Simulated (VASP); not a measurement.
# YPt under strain

Aim: follow the pressure of YPt through compression, expansion and shear. All runs use PBEsol. Left out of this account: 1 further run (self-consistent run: a reference on another mesh). The start is a computed cell from the Materials Project.

Calculated with VASP 6.6.1; PBEsol; plane waves and PAW (Y_sv, Pt).

### Step 1. Set-up

It takes space group Pnma (No. 62, orthorhombic). Conventional cell: a = 7.046 Å, b = 4.514 Å, c = 5.552 Å, α = 90.00°, β = 90.00°, γ = 90.00°. Nearest to Y lie 7 Pt at 2.87 to 3.02 Å. Nearest to Pt lie 7 Y at 2.87 to 3.02 Å and 2 Pt at 2.89 Å. Farther neighbours are not listed.

### Step 2. Bands, cell as listed

The mesh alone shows little of the dispersion and can miss band extrema, so KPOINTS_OPT adds a path through the symmetry points after the self-consistent cycle. PBEsol restores the gradient expansion of exchange and is tuned for the cells of solids.

File INCAR:

```
SYSTEM = YPt
PREC = Accurate
ENCUT = 400
EDIFF = 1E-06
NELM = 100
ISMEAR = -1
SIGMA = 0.05
LREAL = .FALSE.
ALGO = Normal
GGA = PS
NBANDS = 64
LASPH = .TRUE.
LORBIT = 11
LWAVE = .FALSE.
LCHARG = .FALSE.
KPAR = 8
```

File POSCAR:

```
YPt
1.0
    7.0462340500      0.0000000000      0.0000000000
    0.0000000000      4.5136933400      0.0000000000
    0.0000000000      0.0000000000      5.5521317500
Y Pt
4 4
Direct
    0.1819799900      0.2500000000      0.6396335300
    0.8180200100      0.7500000000      0.3603664700
    0.3180200100      0.7500000000      0.1396335300
    0.6819799900      0.2500000000      0.8603664700
    0.0428388100      0.2500000000      0.1528810400
    0.9571611900      0.7500000000      0.8471189600
    0.4571611900      0.7500000000      0.6528810400
    0.5428388100      0.2500000000      0.3471189600
```

File KPOINTS:

```
Automatic mesh
0
Gamma
5 7 6
0 0 0
```

File KPOINTS_OPT:

```
Line mode
12
Line-mode
Reciprocal
  0.00000000   0.00000000   0.00000000 GAMMA
  0.00000000   0.50000000   0.00000000 X

  0.00000000   0.50000000   0.00000000 X
  0.00000000   0.50000000   0.50000000 S

  0.00000000   0.50000000   0.50000000 S
  0.00000000   0.00000000   0.50000000 Y

  0.00000000   0.00000000   0.50000000 Y
  0.00000000   0.00000000   0.00000000 GAMMA

  0.00000000   0.00000000   0.00000000 GAMMA
  0.50000000   0.00000000   0.00000000 Z

  0.50000000   0.00000000   0.00000000 Z
  0.50000000   0.50000000   0.00000000 U

  0.50000000   0.50000000   0.00000000 U
  0.50000000   0.50000000   0.50000000 R

  0.50000000   0.50000000   0.50000000 R
  0.50000000   0.00000000   0.50000000 T

  0.50000000   0.00000000   0.50000000 T
  0.50000000   0.00000000   0.00000000 Z

  0.00000000   0.00000000   0.50000000 Y
  0.50000000   0.00000000   0.50000000 T

  0.50000000   0.50000000   0.00000000 U
  0.00000000   0.50000000   0.00000000 X

  0.00000000   0.50000000   0.50000000 S
  0.50000000   0.50000000   0.50000000 R
```

PAW data sets: Y_sv and Pt (PBE family, release 64).

The run is started by

```bash
$ mpirun -np 8 vasp_std
```

Output:

```text
[banner, memory and clock lines left out]
running    8 mpi-ranks, on    1 nodes
 distrk:  each k-point on    1 cores,    8 groups
 distr:  one band on    1 cores,    1 groups

 POSCAR found type information on POSCAR Y Pt
 POSCAR found :  2 types and       8 ions
|                                                                             |
|           W    W    AA    RRRRR   N    N  II  N    N   GGGG   !!!           |
|           W    W   A  A   R    R  NN   N  II  NN   N  G    G  !!!           |
|           W    W  A    A  R    R  N N  N  II  N N  N  G       !!!           |
|           W WW W  AAAAAA  RRRRR   N  N N  II  N  N N  G  GGG   !            |
|           WW  WW  A    A  R   R   N   NN  II  N   NN  G    G                |
|           W    W  A    A  R    R  N    N  II  N    N   GGGG   !!!           |
|                                                                             |
|     For optimal performance we recommend to set                             |
|       NCORE = 2 up to number-of-cores-per-socket                            |
|     NCORE specifies how many cores store one orbital (NPAR=cpu/NCORE).      |
|     This setting can greatly improve the performance of VASP for DFT.       |
|     The default, NCORE=1 might be grossly inefficient on modern             |
|     multi-core architectures or massively parallel machines. Do your        |
|     Unfortunately you need to use the default for GW and RPA                |
|     calculations (for HF NCORE is supported but not extensively tested      |
|     yet).                                                                   |
|                                                                             |

|                                                                             |
|               ----> ADVICE to this user running VASP <----                  |
|                                                                             |
|     You enforced a specific xc type in the INCAR file but a different       |
|     [... a line on the potential file left out ...]
|     I HOPE YOU KNOW WHAT YOU ARE DOING!                                     |
|                                                                             |

 LDA part: xc-table for (Slater+PW92), standard interpolation
 POSCAR, INCAR and KPOINTS ok, starting setup
 FFT: planning ... GRIDC
 FFT: planning ... GRID_SOFT
 FFT: planning ... GRID
 WAVECAR not read
 entering main loop
       N       E                     dE             d eps       ncg     rms          rms(c)
DAV:   1     0.448160616219E+03    0.44816E+03   -0.34533E+04  6144   0.105E+03
DAV:   2    -0.324625711494E+02   -0.48062E+03   -0.44953E+03  6832   0.291E+02
DAV:   3    -0.645943633446E+02   -0.32132E+02   -0.31497E+02  8824   0.554E+01
DAV:   4    -0.673037548656E+02   -0.27094E+01   -0.26944E+01  8976   0.130E+01
DAV:   5    -0.673837848880E+02   -0.80030E-01   -0.80016E-01  8048   0.233E+00    0.658E+01
DAV:   6    -0.655022314026E+02    0.18816E+01   -0.24152E+00  7008   0.621E+00    0.393E+01
DAV:   7    -0.650617207119E+02    0.44051E+00   -0.27444E+00  7488   0.566E+00    0.851E+00
DAV:   8    -0.650024617927E+02    0.59259E-01   -0.77534E-01  6968   0.310E+00    0.294E+00
DAV:   9    -0.649612706486E+02    0.41191E-01   -0.22137E-01  6864   0.183E+00    0.157E+00
DAV:  10    -0.649607795018E+02    0.49115E-03   -0.76901E-03  7784   0.254E-01    0.306E-01
DAV:  11    -0.649607590011E+02    0.20501E-04   -0.14079E-03  6976   0.163E-01    0.312E-01
DAV:  12    -0.649607402085E+02    0.18793E-04   -0.11244E-04  7640   0.386E-02    0.249E-02
DAV:  13    -0.649607378633E+02    0.23452E-05   -0.10060E-05  6944   0.149E-02    0.195E-02
DAV:  14    -0.649607381044E+02   -0.24110E-06   -0.13358E-06  5048   0.510E-03
   1 F= -.64960738E+02 E0= -.64942115E+02  d E =-.372458E-01
 Start KPOINTS_OPT (optional k-point list driver)
k-point batch [1-48\144]
       N       E                     dE             ncg
DAV:   1    -0.650341508164E+03   -0.61327E+05     6144
DAV:   2    -0.238457129873E+05   -0.23195E+05     6920
DAV:   3    -0.254626960995E+05   -0.16170E+04     8936
DAV:   4    -0.256112643270E+05   -0.14857E+03     8984
DAV:   5    -0.256157004403E+05   -0.44361E+01     8040
DAV:   6    -0.256157616706E+05   -0.61230E-01     8888
DAV:   7    -0.256157627626E+05   -0.10920E-02     7992
DAV:   8    -0.256157627762E+05   -0.13592E-04     6896
DAV:   9    -0.256157627768E+05   -0.60190E-06     4768
[...]
k-point batch [97-144\144]
       N       E                     dE             ncg
DAV:   1    -0.634652787849E+03   -0.77564E+05     6144
DAV:   2    -0.238463892381E+05   -0.23212E+05     6864
DAV:   3    -0.254588516005E+05   -0.16125E+04     8880
DAV:   4    -0.255954129743E+05   -0.13656E+03     8864
DAV:   5    -0.255997446010E+05   -0.43316E+01     8072
DAV:   6    -0.255998053355E+05   -0.60734E-01     8672
DAV:   7    -0.255998063899E+05   -0.10543E-02     7992
DAV:   8    -0.255998064142E+05   -0.24329E-04     6624
DAV:   9    -0.255998064156E+05   -0.14488E-05     4720
DAV:  10    -0.255998064159E+05   -0.24454E-06     4280
```

Wall time 85 s (8 MPI ranks of Intel Xeon 6975P-C (Granite Rapids), shared host); peak memory 5 GiB; 9.5 min of CPU time.

Lines that name or quote the potential files are left out of all logs, and their timing lines are given in words.

Parts of OUTCAR (step 2):

```text
ion  position               nearest neighbor table
   1  0.182  0.250  0.640-   5 2.87   7 2.98   7 2.98   6 2.99   6 2.99   5 3.01   8 3.02   3 3.70
                             3 3.70   3 3.70   3 3.70   4 3.73   4 3.73   2 3.75   2 3.75
   2  0.818  0.750  0.360-   6 2.87   8 2.98   8 2.98   5 2.99   5 2.99   6 3.01   7 3.02   4 3.70
                             4 3.70   4 3.70   4 3.70   3 3.73   3 3.73   1 3.75   1 3.75
   3  0.318  0.750  0.140-   7 2.87   5 2.98   5 2.98   8 2.99   8 2.99   7 3.01   6 3.02   1 3.70
                             1 3.70   1 3.70   1 3.70   2 3.73   2 3.73   4 3.75   4 3.75
   4  0.682  0.250  0.860-   8 2.87   6 2.98   6 2.98   7 2.99   7 2.99   8 3.01   5 3.02   2 3.70
                             2 3.70   2 3.70   2 3.70   1 3.73   1 3.73   3 3.75   3 3.75
   5  0.043  0.250  0.153-   1 2.87   6 2.89   6 2.89   3 2.98   3 2.98   2 2.99   2 2.99   1 3.01
                             4 3.02
   6  0.957  0.750  0.847-   2 2.87   5 2.89   5 2.89   4 2.98   4 2.98   1 2.99   1 2.99   2 3.01
                             3 3.02
   7  0.457  0.750  0.653-   3 2.87   8 2.89   8 2.89   1 2.98   1 2.98   4 2.99   4 2.99   3 3.01
                             2 3.02
   8  0.543  0.250  0.347-   4 2.87   7 2.89   7 2.89   2 2.98   2 2.98   3 2.99   3 2.99   4 3.01
                             1 3.02

  LATTYP: Found a simple orthorhombic cell.
 ALAT       =     4.5136933400
 B/A-ratio  =     1.2300640145
 C/A-ratio  =     1.5610794795

 Subroutine GETGRP returns: Found  8 space group operations
 (whereof  2 operations were pure point group operations)

The static configuration has the point symmetry S_2 .
 The point group associated with its full space group is D_2h.

 Found     48 irreducible k-points:

   k-points           NKPTS =     48   k-points in BZ     NKDIM =     48   number of bands    NBANDS=     64

   dimension x,y,z NGX =    48 NGY =   30 NGZ =   36
   dimension x,y,z NGXF=    96 NGYF=   60 NGZF=   72

   ENCUT  =  400.0 eV  29.40 Ry    5.42 a.u.  11.49  7.36  9.05*2*pi/ulx,y,z

   NELECT =      84.0000    total number of electrons

 k-points in reciprocal lattice and weights: Automatic mesh
   0.00000000  0.00000000  0.00000000       0.005
   0.20000000  0.00000000  0.00000000       0.010
   0.40000000  0.00000000  0.00000000       0.010
   0.00000000  0.14285714  0.00000000       0.010
   0.20000000  0.14285714  0.00000000       0.019
   0.40000000  0.14285714  0.00000000       0.019
   0.00000000  0.28571429  0.00000000       0.010
   0.20000000  0.28571429  0.00000000       0.019
   0.40000000  0.28571429  0.00000000       0.019
[...]
0.20000000  0.42857143  0.50000000       0.019
   0.40000000  0.42857143  0.50000000       0.019

 average (electrostatic) potential at core
       1 -34.2062       2 -34.2062       3 -34.2062       4 -34.2062       5 -67.6299
       6 -67.6299       7 -67.6299       8 -67.6299

 E-fermi :   6.0092

 k-point     1 :       0.0000    0.0000    0.0000
  band No.  band energies     occupation
    ...
     40       4.3208      2.00000
     41       5.3142      2.00000
     42       5.6418      1.99871
     43       5.7325      1.99212
     44       6.0559      0.56432
     45       7.4188      0.00000
     46       7.6678      0.00000
     47       8.0543      0.00000
     48       8.1657      0.00000
     49       8.2419      0.00000
    ...

 k-point     2 :       0.2000    0.0000    0.0000
  band No.  band energies     occupation
    ...
     38       3.9652      2.00000
     39       4.1145      2.00000
     40       4.3130      2.00000
     41       5.4373      1.99998
     42       5.9073      1.76937
     43       6.1128      0.22378
     44       6.1879      0.05453
     45       7.4062      0.00000
     46       7.5615      0.00000
     47       7.7913      0.00000
    ...

 k-point     3 :       0.4000    0.0000    0.0000
  band No.  band energies     occupation
    ...
     37       3.8283      2.00000
     38       3.8640      2.00000
     39       4.2294      2.00000
     40       4.2854      2.00000
     41       6.0303      0.79206
     42       6.2186      0.02988
     43       6.3878      0.00103
     44       6.8876      0.00000
     45       7.0725      0.00000
     46       7.3000      0.00000
    ...

  Total       -3.8426077     -3.8283300     -3.7396500      0.0000000     -0.0000000      0.0000000
  in kB      -34.8648466    -34.7353011    -33.9306882      0.0000000     -0.0000000      0.0000000
  external PRESSURE =     -34.5102786 kB  Pullay stress =       0.0000000 kB

  energy-cutoff  :      400.00
  volume of cell :      176.58
      direct lattice vectors                 reciprocal lattice vectors
     7.046234050  0.000000000  0.000000000     0.141919782  0.000000000  0.000000000
     0.000000000  4.513693340  0.000000000     0.000000000  0.221548059  0.000000000
     0.000000000  0.000000000  5.552131750     0.000000000  0.000000000  0.180111000

 POSITION                                       TOTAL-FORCE (eV/Angst)
 -----------------------------------------------------------------------------------
      1.28227      1.12842      3.55133         0.012682      0.000000      0.018711
      5.76396      3.38527      2.00080        -0.012682     -0.000000     -0.018711
      2.24084      3.38527      0.77526        -0.012682      0.000000      0.018711
      4.80539      1.12842      4.77687         0.012682     -0.000000     -0.018711
      0.30185      1.12842      0.84882        -0.036416      0.000000     -0.075586
      6.74438      3.38527      4.70332         0.036416     -0.000000      0.075586
      3.22126      3.38527      3.62488         0.036416      0.000000     -0.075586
      3.82497      1.12842      1.92725        -0.036416     -0.000000      0.075586
 -----------------------------------------------------------------------------------
    total drift:                                0.000000      0.000000     -0.000000

  FREE ENERGIE OF THE ION-ELECTRON SYSTEM (eV)
  ---------------------------------------------------
  free  energy   TOTEN  =       -64.9607381044 eV

  energy  without entropy=      -64.9234923391  energy(sigma->0) =      -64.94211522

 total charge
# of ion       s       p       d       f       tot
--------------------------------------------------
    1        2.248   6.366   0.960   0.051   9.626
    2        2.248   6.366   0.960   0.051   9.626
    3        2.248   6.366   0.960   0.051   9.626
    4        2.248   6.366   0.960   0.051   9.626
    5        0.821   0.382   8.125   0.000   9.327
    6        0.821   0.382   8.125   0.000   9.327
    7        0.821   0.382   8.125   0.000   9.327
    8        0.821   0.382   8.125   0.000   9.327
--------------------------------------------------
tot         12.275  26.991  36.341   0.205  75.812

[... 3 further parts left out ...]
```

Spin-orbit coupling is off here; with elements this heavy it splits and shifts levels by tenths of an eV or more. The PAW data sets were made with PBE, which is usual practice but a small mismatch for other functionals. At this level the cell is under a tension of 3.5 GPa, so at these settings it is away from equilibrium.

Numbers from this step:

```yaml
scf_cycles: 14
electrons: 84
bands: 64
irreducible_k_points: 48
symmetry_operations: 8
free_energy_toten: -64.9607 eV
energy_at_zero_smearing: -64.9421 eV
fermi_energy: 6.009 eV
pressure: -3.451 GPa
metallic: yes
```

Electronic bands along the path, in eV, zero at the Fermi level; # counts the bands kept:

| point | #23 | #24 | #25 | #26 | #27 | #28 | #29 | #30 |
| --- | --- | --- | --- | --- | --- | --- | --- | --- |
| Γ | -1.92 | -1.69 | -0.69 | -0.37 | -0.28 | 0.05 | 1.41 | 1.66 |
| 0.55 of the way | -1.71 | -1.43 | -0.75 | -0.08 | -0.01 | 0.66 | 0.73 | 0.81 |
| X | -1.91 | -1.91 | 0.03 | 0.03 | 0.31 | 0.31 | 0.84 | 0.84 |
| 0.55 of the way | -1.79 | -1.79 | -0.72 | -0.72 | 0.21 | 0.21 | 0.96 | 0.96 |
| S | -1.77 | -1.77 | -1.02 | -1.02 | 0.47 | 0.47 | 0.58 | 0.58 |
| 0.55 of the way | -1.44 | -1.44 | -0.66 | -0.66 | -0.01 | -0.01 | 0.93 | 0.93 |
| Y | -1.52 | -1.52 | -0.57 | -0.57 | 0.18 | 0.18 | 1.08 | 1.08 |
| 0.45 of the way | -1.65 | -1.61 | -1.27 | -0.46 | -0.27 | 1.11 | 1.11 | 1.19 |
| Γ | -1.92 | -1.69 | -0.69 | -0.37 | -0.28 | 0.05 | 1.41 | 1.66 |
| 0.45 of the way | -1.87 | -1.70 | -0.50 | -0.05 | 0.12 | 0.29 | 1.40 | 1.53 |
| Z | -1.75 | -1.75 | 0.19 | 0.19 | 0.70 | 0.70 | 1.10 | 1.10 |
| 0.55 of the way | -1.81 | -1.81 | -0.37 | -0.37 | 0.86 | 0.86 | 1.03 | 1.03 |
| U | -2.13 | -2.13 | 0.37 | 0.37 | 0.37 | 0.37 | 1.25 | 1.25 |
| 0.55 of the way | -2.08 | -2.08 | -0.21 | -0.21 | -0.21 | -0.21 | 1.54 | 1.54 |
| R | -2.01 | -2.01 | -0.70 | -0.70 | -0.70 | -0.70 | 1.79 | 1.79 |
| 0.45 of the way | -2.13 | -2.13 | -0.76 | -0.76 | 0.25 | 0.25 | 1.27 | 1.27 |
| T | -2.18 | -2.18 | 0.38 | 0.38 | 0.78 | 0.78 | 1.16 | 1.16 |
| 0.55 of the way | -1.89 | -1.89 | 0.29 | 0.29 | 0.52 | 0.52 | 1.11 | 1.11 |
| Z | -1.75 | -1.75 | 0.19 | 0.19 | 0.70 | 0.70 | 1.10 | 1.10 |
| jump to Y | -1.52 | -1.52 | -0.57 | -0.57 | 0.18 | 0.18 | 1.08 | 1.08 |
| 0.45 of the way | -1.97 | -1.97 | 0.14 | 0.14 | 0.26 | 0.26 | 1.06 | 1.06 |
| T | -2.18 | -2.18 | 0.38 | 0.38 | 0.78 | 0.78 | 1.16 | 1.16 |
| jump to U | -2.13 | -2.13 | 0.37 | 0.37 | 0.37 | 0.37 | 1.25 | 1.25 |
| 0.45 of the way | -2.08 | -2.08 | 0.29 | 0.29 | 0.36 | 0.36 | 0.92 | 0.92 |
| X | -1.91 | -1.91 | 0.03 | 0.03 | 0.31 | 0.31 | 0.84 | 0.84 |
| jump to S | -1.77 | -1.77 | -1.02 | -1.02 | 0.47 | 0.47 | 0.58 | 0.58 |

Of the projections kept (Y, Pt), the largest for each band there; the rest of the weight can lie on other orbitals:

| point | #23 | #24 | #25 | #26 | #27 | #28 | #29 | #30 |
| --- | --- | --- | --- | --- | --- | --- | --- | --- |
| Γ | Pt 0.93 | Pt 0.72 | Y 0.51 | Pt 0.51 | Y 0.68 | Y 0.60 | Y 0.61 | Y 0.68 |
| X | Pt 0.84 | Pt 0.84 | Y 0.60 | Y 0.60 | Y 0.59 | Y 0.59 | Y 0.67 | Y 0.67 |
| S | Pt 0.82 | Pt 0.82 | Pt 0.66 | Pt 0.66 | Y 0.63 | Y 0.63 | Y 0.58 | Y 0.58 |
| Y | Pt 0.82 | Pt 0.82 | Pt 0.56 | Pt 0.56 | Y 0.68 | Y 0.68 | Y 0.62 | Y 0.62 |
| Γ | Pt 0.93 | Pt 0.72 | Y 0.51 | Pt 0.51 | Y 0.68 | Y 0.60 | Y 0.61 | Y 0.68 |
| Z | Pt 0.74 | Pt 0.74 | Y 0.51 | Y 0.51 | Y 0.66 | Y 0.66 | Y 0.63 | Y 0.63 |

Force by atom:

| atom | x (eV/Å) | y (eV/Å) | z (eV/Å) | size |
| --- | --- | --- | --- | --- |
| Y1 | 0.0127 | 0.0000 | 0.0187 | 0.0226 |
| Y2 | -0.0127 | 0.0000 | -0.0187 | 0.0226 |
| Y3 | -0.0127 | 0.0000 | 0.0187 | 0.0226 |
| Y4 | 0.0127 | 0.0000 | -0.0187 | 0.0226 |
| Pt5 | -0.0364 | 0.0000 | -0.0756 | 0.0839 |
| Pt6 | 0.0364 | 0.0000 | 0.0756 | 0.0839 |
| Pt7 | 0.0364 | 0.0000 | -0.0756 | 0.0839 |
| Pt8 | -0.0364 | 0.0000 | 0.0756 | 0.0839 |

There is no gap at this level.

(Continued in part 2 of 5.)

[Lines on the potential files, build, host, timing and source positions are cut from VASP's logs without a mark.]

[Logs are printed without paths, hosts, clocks, repeated set-up lines and the standing remarks that a program may print on its own settings, such as how far it seeks lower states.]

[Hosts, paths, dates, database ids (printed as entryN), source tags and the programs' standing remarks are cut or masked in the printed files.]

[A measured line is paired with the nearest computed mode of its activity, which favours agreement.]

[In band tables of VASP the shares of atoms and orbitals are scaled to a sum of 1 inside the atoms' spheres.]
